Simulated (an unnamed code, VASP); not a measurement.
**GeS (puckered GeS bilayer, AA): VASP beside the unnamed code**

One calculation is typed for both programs; each brings its own data sets. How far apart do they land? Of the first pair: The structure shown is the start of the unnamed-code relaxation below; VASP solves that cell, so the two are compared at the walk's first step.

Method: plane waves, with VASP 6.6.1 beside it; PBE with D3(BJ), in the unnamed code.

## Step 1: Starting point

The cell holds 8 atoms: 4 Ge and 4 S. Its edges and angles: a = 4.470 Å, b = 3.670 Å, c = 46.780 Å, α = 90.0°, β = 90.0°, γ = 90.0°. Vacuum lies along c.

## Step 2: unnamed code: relaxation, PBE with D3(BJ)

The unnamed code runs on its default PAW (the set named soft_2) files.

The two programs are compared at the cell with which this relaxation starts, whose forces are those of its first step.

input.yaml

```yaml
crystal:
  lattice:
    - [4.47, 0.0, 0.0]
    - [0.0, 3.67, 0.0]
    - [0.0, 0.0, 46.7799999985]
  atoms:
    - { symbol: Ge, position: [0.06, 0.0, 0.4157759727] }
    - { symbol: S, position: [0.44, 0.5, 0.4179136383] }
    - { symbol: S, position: [0.94, 0.0, 0.4657973493] }
    - { symbol: Ge, position: [0.56, 0.5, 0.467935015] }
    - { symbol: Ge, position: [0.06, 0.0, 0.532064985] }
    - { symbol: S, position: [0.44, 0.5, 0.5342026507] }
    - { symbol: S, position: [0.94, 0.0, 0.5820863617] }
    - { symbol: Ge, position: [0.56, 0.5, 0.5842240273] }
  periodic: [true, true, false]
kpoints:
  mp_grid: { grid: [8, 8, 1] }
hamiltonian:
  xc: pbe
  dispersion: d3bj
scf:
  occupations: { method: fermi_dirac, width: 0.05 }
  convergence: { dr2_threshold: 1.0e-09 }
relax:
  f_tol: 0.004
  max_steps: 90
  cell: {}
output:
  write_potential: true
  write_density: true
  volumetric_format: npy
```

Started as:

```
$ dft run input.yaml --threads 4 --pin off --max-ram 8192MiB --backend cpu --events-out ev --progress --plain --runs-dir out
```

Numbers of over 12 decimals in the logs are rounded to 6 here.

Log:

```text
Warning: relax.cell: scf.convergence.dr2_threshold = 1e-9 eV is looser than the 2.50238978395e-10 eV advised for a relaxation that steers and ends on the stress (1e-10 eV for each atom of the cell: 8, times the square of relax.cell.stress_2d_tol = 0.05 N/m over 17.9 Å (the atoms' height at the walk's start and 5 Å past either face), 2.796e-2 GPa, over a crystal's default 0.05). What an SCF threshold leaves in a stress goes as its square root, and in the free energy as the threshold itself, and one threshold admits the most on a small cell: [figures from the program's tests cut] Set scf.convergence.dr2_threshold to 2.50238978395e-10 eV or tighter. [rest of the remark cut]
Engine: dft, x86_64-unknown-linux-gnu
Pseudopotentials: kind: paw
Pseudopotential: Ge, paw, valence charge 14, recommended cutoff 420 eV (normal), Ge.paw
Pseudopotential: S, paw, valence charge 6, recommended cutoff 420 eV (normal), S.paw
Functional definition: PBE
  parameter kappa = 0.804
  parameter beta = 0.066725
  exchange = pbe_x(kappa = kappa, mu = beta*pi^2/3)
  correlation = pbe_c(beta = beta)
Crystal: 8 atoms, lattice volume = 767.421 Å³
Basis set: ecut = 420 eV, 15055 PW (Γ), exchange–correlation on 60×50×640 points (8 copies of the dense FFT grid, shifted against one another)
Bands: 48, of which v1, the nominal top of the filled ones, is band 40 counted from 1 (39 counted from 0)
Symmetry: 4 space group operations
Space group: Pmn21 (ITA 31), of the structure as read, at distance tolerance 9.2e-5 Å
k-points: 25 of 64 (time reversal used)
Non-local potential: Ge, projectors of the file, l = 0: 2, l = 1: 2, l = 2: 3, l = 3: 1
Non-local potential: S, projectors of the file, l = 0: 2, l = 1: 2, l = 2: 2
PAW form: soft (Blöchl's): semilocal exchange-correlation on the pseudo side does not see the compensation charge
PAW one-centre angular grid: Ge, 590 points (default); XC on 64 Gauss nodes
PAW one-centre angular grid: S, 110 points (default); XC on 64 Gauss nodes
Initial density: superposition of atomic densities (neutral atoms: chi_scale 0, normalization atom), corrected by the library's trained network
Initial wavefunctions: pseudopotential atomic-orbital guess
Functional: x = pbe(κ = 0.804, μ = 0.219515), c = pbe(β = 0.066725)
SCF iter   1: F=—  HF=-20792.069563 eV  |F-HF|=—  |Δ(HF+E_count)|=         —  Δρ=1.10e-3  dr2=2.46e-2  ethr=1.77e-3  ⟨swp⟩=9.0  Hψ=5511  notcnv=0
preconditioner: auto → Resta (q_TF=auto, 1.872 Å⁻¹)  ε∞=2.0  [insulator: Δε(μ)=1.176 eV  Ē_g=8.645 eV  σ=0.050 eV  W_gap=1.00  n_scr=86 (ndim 8)  ℏωp=8.5 eV  f_vac=0.746  D(μ)=0.00/eV (n_scr^D=0)  ε∞_Penn≈2.0  vacuum switching on, ρ_ref=5.4e-3 e/Å³]
SCF iter   2: F=—  HF=-20792.066627 eV  |F-HF|=—  |Δ(HF+E_count)|=   2.94e-3  Δρ=6.95e-4  dr2=2.09e-2  ethr=3.08e-5  ⟨swp⟩=4.0  Hψ=3410  notcnv=0  defer=50
SCF iter   3: F=—  HF=-20792.064497 eV  |F-HF|=—  |Δ(HF+E_count)|=   2.13e-3  Δρ=3.97e-4  dr2=2.02e-3  ethr=2.61e-5  ⟨swp⟩=2.1  Hψ=1505  notcnv=0  defer=50
SCF iter   4: F=—  HF=-20792.064913 eV  |F-HF|=—  |Δ(HF+E_count)|=   4.16e-4  Δρ=1.40e-4  dr2=1.88e-4  ethr=2.53e-6  ⟨swp⟩=3.6  Hψ=2197  notcnv=0  defer=50
SCF iter   5: F=—  HF=-20792.064982 eV  |F-HF|=—  |Δ(HF+E_count)|=   6.84e-5  Δρ=4.12e-5  dr2=1.75e-5  ethr=2.35e-7  ⟨swp⟩=3.4  Hψ=2622  notcnv=0  defer=50
SCF iter   6: F=—  HF=-20792.065120 eV  |F-HF|=—  |Δ(HF+E_count)|=   1.39e-4  Δρ=1.25e-5  dr2=1.24e-6  ethr=2.19e-8  ⟨swp⟩=2.2  Hψ=1701  notcnv=0  defer=50
SCF iter   7: F=—  HF=-20792.065027 eV  |F-HF|=—  |Δ(HF+E_count)|=   9.38e-5  Δρ=4.38e-6  dr2=1.33e-7  ethr=1.55e-9  ⟨swp⟩=3.0  Hψ=2487  notcnv=0  defer=50
SCF iter   8: F=—  HF=-20792.065027 eV  |F-HF|=—  |Δ(HF+E_count)|=   2.28e-7  Δρ=1.13e-6  dr2=1.26e-8  ethr=1.66e-10  ⟨swp⟩=3.0  Hψ=2393  notcnv=0  defer=50
SCF iter   9: F=-20792.065027 eV  HF=-20792.065027 eV  |F-HF|=7.40e-9  |Δ(HF+E_count)|=   1.89e-8  Δρ=3.11e-7  dr2=9.32e-10  ethr=1.25e-12  ⟨swp⟩=8.7  Hψ=9440  notcnv=0
SCF 1 converged in 9 iterations: F = -20792.065027 eV  dr2 = 9.32e-10
  greatest PAW one-centre occupation: 0.998 electrons in one spin orbital (limit 2), on the Ge atom at site 4 (counted from 0), in its partial waves of l = 2
relax step   1: F+E_penalty+E_count = -20792.06502678 eV  Δ(F+E_penalty+E_count) = +0.000e0 eV  max|allowed force component| = 2.300e-1 eV/Å  Δτ_max = 0.0000 Å  P = -1.975 N/m  Ω = 767.421 Å³  fix = [c, alpha, beta]  reactions: c +0.000 N/m  (9 SCF iters, accepted)
[...]
SCF 11 converged in 6 iterations: F = -20792.184196 eV  dr2 = 2.60e-10
relax step  11: F+E_penalty+E_count = -20792.18419614 eV  Δ(F+E_penalty+E_count) = +8.394e-4 eV  max|allowed force component| = 5.121e-4 eV/Å  Δτ_max = 0.0000 Å  P = -0.005 N/m  Ω = 735.974 Å³  fix = [c, alpha, beta]  reactions: c +0.000 N/m  stress off target by 5.99e-3 N/m on what of the cell is left free  SCF on the basis re-selected at this cell (its energy is not comparable with the rows above)  (6 SCF iters)
basis re-selected at this cell: Δ(F+E_penalty+E_count) = +8.394e-4 eV, ΔP = +0.001 N/m vs the last step (what re-selecting the basis moved, of the pressure what is left beyond the Pulay correction that the steps carried, after the strain that the cell walked since its last selection, with what the two solves' SCF thresholds leave and, on support functions, any second-order correction that the steps lacked; it is no m [...]
WARN: The input density's exchange-correlation potential varies sharply where the density is thin. Do not read a vacuum level from v_tot or v_xc, or from such a field of the output density. On a cell that repeats whose density bears no net charge and no dipole along the vacuum's axis use v_es (v_loc + v_h of the components); under efield.dipole_correction with no amplitude use v_es + v_field, which holds any external [...]
dispersion: the relaxed geometry stands within reach of a switch of an atom's C6, across which e_disp changes (each atom's share, over what another start of this relaxation can change, by strains that relax.cell.fix and crystal.periodic leave, which move a neighbour at the mean distance by 0.05 Å at the most, and each atom moved with its periodic images by 0.025 Å at the most, and none along a coordinate that relax.c [...]
SCF converged after 6 iterations
Free energy (F): -20792.184196 eV
Harris-Foulkes:  -20792.184196 eV  (|F-HF|=1.39e-7)
Internal energy: -20792.184196 eV  (E = F + TS)
E sigma→0 (E₀):  -20792.184196 eV
Entropy (-TS):   -0.000000 eV (-0.000 meV/atom)
Fermi energy:    -4.141883 eV
--- Per-component energies (eV) ---
  E_band       = -1582.086046
  E_kinetic    = 861.664398
  E_local      = -308017.285172  (includes V_loc(G=0)·N_el)
  E_nonlocal   = 1770.288096
  E_hartree    = 152819.699392
  E_xc         = -688.032977
  E_vxc        = -603.396583  (∫ρ·V_xc dr)
  E_paw        = -10459.654083  (= ΣΔE_a)
  E_vpaw       = -1232.761841  (= ΣTr[D̂ρ^β])
  E_aug_tail   = 0.001196  (compensation charges beyond the density's cutoff)
  E_ewald      = 142923.250417
  E_disp       = -2.115463  (pairwise vdW)
  E_smearing   = -0.000000  (= −TS)
  E_closure    = -0.000000  (closes the sum)
  Σ components = -20792.184196   (vs F -20792.184196, Δ=0.00e0)
--- Forces (eV/Å), atoms counted from 1 ---
  atom   1  Ge     0.00016685     0.00000000     0.00008084
  atom   2  S     -0.00004977     0.00000000     0.00020886
  atom   3  S      0.00009809     0.00000000    -0.00018864
  atom   4  Ge    -0.00021776     0.00000000     0.00051212
  atom   5  Ge    -0.00021776     0.00000000    -0.00051212
  atom   6  S      0.00009809     0.00000000     0.00018864
  atom   7  S     -0.00004977     0.00000000    -0.00020886
  atom   8  Ge     0.00016685     0.00000000    -0.00008084
  max |Σ_I F_I| component: 5.19e-6 eV/Å
--- 2D stress c σ (N/m, compression-positive) ---
       -0.005995      -0.000000       0.000000
       -0.000000      -0.003310       0.000000
        0.000000       0.000000       0.000000
  P = ½ c Tr σ = -0.0047 N/m
--- Band table (eV; the first three rows and the last of 25) ---
  k-point 0: bands = [... 36 lower, -6.6112, -6.6051, -5.5086, -4.8557, -3.4540, -2.3419, -2.0674, -1.9318, ... 4 higher]
  k-point 1: bands = [... 36 lower, -6.3648, -6.2943, -5.5853, -4.8961, -3.3798, -2.2367, -1.6296, -1.4926, ... 4 higher]
  k-point 2: bands = [... 36 lower, -5.9969, -5.9741, -5.7539, -5.1166, -3.0981, -2.7317, -2.5474, -1.9522, ... 4 higher]
  k-point 24: bands = [... 36 lower, -6.8461, -6.8461, -6.0085, -6.0085, -1.5468, -1.5468, -1.4000, -1.4000, ... 4 higher]
  the weakly bound empty levels are not read free of the cell's end (no_gap_told)
--- Relaxed structure (10 steps of the walk, 9 accepted, 1 SCFs on fresh bases) ---
  F+E_penalty+E_count = -20792.18419614 eV   max|allowed force component| = 5.121e-4 eV/Å   (the final SCF, on the basis selected at the relaxed cell)
  cell:  # Å, volume = 735.9745 Å³
    - [4.245099, 0.0, 0.0]
    - [0.0, 3.706080, 0.0]
    - [0.0, 0.0, 46.7799999985]
  atoms:
    - { symbol: Ge, position: [0.057239, 0, 0.411817] }
    - { symbol: S, position: [0.443895, 0.500000, 0.415069] }
    - { symbol: S, position: [0.945464, 0, 0.462761] }
    - { symbol: Ge, position: [0.553402, 0.500000, 0.466164] }
    - { symbol: Ge, position: [0.053402, 0, 0.533836] }
    - { symbol: S, position: [0.445464, 0.500000, 0.537239] }
    - { symbol: S, position: [0.943895, 0, 0.584931] }
    - { symbol: Ge, position: [0.557239, 0.500000, 0.588183] }
```

Elapsed: 18 min, on 4 threads of Intel Xeon at 2.50GHz (Skylake/Cascade Lake), shared host; peak memory 1.5 GiB.

## Step 3: VASP: single point, PBE with D3(BJ), start cell, pair 1

The same cell, functional, mesh and smearing now go to VASP, with its own data sets.

Lines of VASP's logs that name or quote its potential files are left out.

INCAR

```
SYSTEM = GeS
PREC = Accurate
ENCUT = 410
EDIFF = 1E-06
NELM = 120
ISMEAR = -1
SIGMA = 0.05
LREAL = .FALSE.
ALGO = Normal
GGA = PE
IVDW = 12
NBANDS = 49
LORBIT = 11
LWAVE = .FALSE.
LCHARG = .FALSE.
ISIF = 2
LDIPOL = .TRUE.
IDIPOL = 3
DIPOL = 0.5 0.5 0.5
LVHAR = .TRUE.
LASPH = .TRUE.
GGA_COMPAT = .FALSE.
EFERMI = MIDGAP
NELMDL = -8
KPAR = 2
```

POSCAR

```
GeS
1.0
    4.4700000000      0.0000000000      0.0000000000
    0.0000000000      3.6700000000      0.0000000000
    0.0000000000      0.0000000000     46.7800000000
Ge S
4 4
Direct
    0.0600000000      0.0000000000      0.4157759726
    0.5600000000      0.5000000000      0.4679350150
    0.0600000000      0.0000000000      0.5320649850
    0.5600000000      0.5000000000      0.5842240274
    0.4400000000      0.5000000000      0.4179136383
    0.9400000000      0.0000000000      0.4657973493
    0.4400000000      0.5000000000      0.5342026507
    0.9400000000      0.0000000000      0.5820863617
```

KPOINTS

```
Automatic mesh
0
Gamma
8 8 1
0 0 0
```

Potentials, in the order of the species: Ge_d and S (PBE family, release 64).

Started as:

```
$ mpirun -np 2 vasp_std
```

Log:

```text
[banner, memory and clock lines left out]
running    2 mpi-ranks, on    1 nodes
 distrk:  each k-point on    1 cores,    2 groups
 distr:  one band on    1 cores,    1 groups

 POSCAR found type information on POSCAR GeS
 POSCAR found :  2 types and       8 ions
 LDA part: xc-table for (Slater+PW92), standard interpolation
 POSCAR, INCAR and KPOINTS ok, starting setup
 FFT: planning ... GRIDC
 FFT: planning ... GRID_SOFT
 FFT: planning ... GRID
 WAVECAR not read
 entering main loop
       N       E                     dE             d eps       ncg     rms          rms(c)
DAV:   1     0.650891130016E+03    0.65089E+03   -0.32689E+04  2890   0.154E+03
DAV:   2     0.736923634357E+02   -0.57720E+03   -0.56144E+03  3300   0.341E+02
DAV:   3    -0.302277651680E+02   -0.10392E+03   -0.10174E+03  3535   0.157E+02
DAV:   4    -0.368970358429E+02   -0.66693E+01   -0.65467E+01  2886   0.452E+01
DAV:   5    -0.372143794232E+02   -0.31734E+00   -0.31641E+00  3736   0.943E+00
DAV:   6    -0.372209849905E+02   -0.66056E-02   -0.65979E-02  3435   0.116E+00
DAV:   7    -0.372213272684E+02   -0.34228E-03   -0.34220E-03  3851   0.237E-01
DAV:   8    -0.372213365444E+02   -0.92759E-05   -0.92746E-05  3572   0.409E-02    0.126E+01
DAV:   9    -0.362964005694E+02    0.92494E+00   -0.20825E+00  3273   0.676E+00    0.863E+00
DAV:  10    -0.363033679675E+02   -0.69674E-02   -0.72762E-01  3529   0.356E+00    0.126E+00
DAV:  11    -0.362823249930E+02    0.21043E-01   -0.10095E-01  3106   0.196E+00    0.517E-01
DAV:  12    -0.362820806142E+02    0.24438E-03   -0.13599E-02  2868   0.571E-01    0.197E-01
DAV:  13    -0.362817666847E+02    0.31393E-03   -0.11400E-03  3402   0.256E-01    0.935E-02
DAV:  14    -0.362814243333E+02    0.34235E-03   -0.57064E-04  3290   0.127E-01    0.309E-02
[...]
DAV:  22    -0.362820523900E+02   -0.18162E-04   -0.50055E-07  1919   0.417E-03    0.231E-03
DAV:  23    -0.362820716214E+02   -0.19231E-04   -0.51913E-07  1790   0.370E-03    0.988E-04
DAV:  24    -0.362820870521E+02   -0.15431E-04   -0.44622E-07  1772   0.333E-03    0.735E-04
DAV:  25    -0.362820921327E+02   -0.50807E-05   -0.89495E-08  1687   0.167E-03    0.208E-04
DAV:  26    -0.362820973226E+02   -0.51899E-05   -0.19729E-07  1717   0.135E-03    0.394E-04
DAV:  27    -0.362820991717E+02   -0.18491E-05   -0.45182E-08  1686   0.105E-03    0.115E-04
DAV:  28    -0.362821007657E+02   -0.15939E-05   -0.51425E-08  1646   0.681E-04    0.157E-04
DAV:  29    -0.362821012300E+02   -0.46427E-06   -0.16485E-08  1608   0.583E-04
   1 F= -.38378942E+02 E0= -.38378941E+02  d E =-.809931E-06
```

[end of part 1 of 2]

[Lines on the potential files, build, host, timing and source positions are cut from VASP's logs without a mark.]

[Logs are printed without paths, hosts, clocks, repeated set-up lines and the standing remarks that a program may print on its own settings, such as how far it seeks lower states.]

[Hosts, paths, dates, database ids (printed as entryN), source tags and the programs' standing remarks are cut or masked in the printed files.]

[VASP runs that did not converge can be left out without a line of their own.]
